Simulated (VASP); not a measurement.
VASP runs on MoC (a trial cell in the NiAs structure, space group P6_3/mmc) share one base input (PBE GGA, plane waves, VASP's PBE PAW potentials (set 64)) and change the settings named in each case.

INCAR:
```
ISIF = 2
ENCUT = 520   # plane-wave cut-off (eV)
LREAL = .False.   # projection in real space or not
LWAVE = .False.
PREC = Accurate
SIGMA = 0.05   # width (eV)
LASPH = .True.
SYSTEM = MoC
ALGO = Normal
ISMEAR = 0   # Gaussian
GGA = PE
LCHARG = .False.
EDIFF = 1E-6   # SCF stop (eV)
NELM = 100   # most electronic steps
LMAXMIX = 4   # l cut-off of mixed one-centre charges
```

File POSCAR:
```
MoC
1
    3.9638470000     0.0000000000     0.0000000000
   -1.9819230000     3.4327920000     0.0000000000
    0.0000000000     0.0000000000     5.5246320000
Mo C
2 2
Direct
  0.0000000000   0.0000000000   0.0000000000
  0.0000000000   0.0000000000   0.5000000000
  0.3333330000   0.6666670000   0.2500000000
  0.6666670000   0.3333330000   0.7500000000
```

### KPOINTS
```
Automatic
0
gamma
6 6 4
0 0 0
```

POTCAR, in this order: Mo_sv C (PBE.64 set). Program: vasp_std.

```
change        pressure (GPa)  −TS (eV)  electronic steps
------------  --------------  --------  ----------------
base run              -44.74   -0.0136                14
EDIFF = 1E-2          -46.34   -0.0140                10
EDIFF = 1E-3          -44.47   -0.0135                11
EDIFF = 1E-4          -45.17   -0.0137                12
EDIFF = 1E-5          -44.73   -0.0136                14
EDIFF = 1E-8          -44.72   -0.0136                17
```

With a loose EDIFF the pressure scatters to either side of its converged value, with no smooth trend. It settles from EDIFF = 1E-5 on.

Left out are runs that ran out of time, are held back, or changed the cell or the kind of run, fixed moments of cells without a moment, rows past the twelfth, gaps on odd meshes, pressures of charged cells and columns that move by less than the noise.

The structure was generated: MoC was put into the NiAs type (P6_3/mmc), which need not be its known phase. The cell was not relaxed at this level and is strongly stretched, hence the large negative pressure.
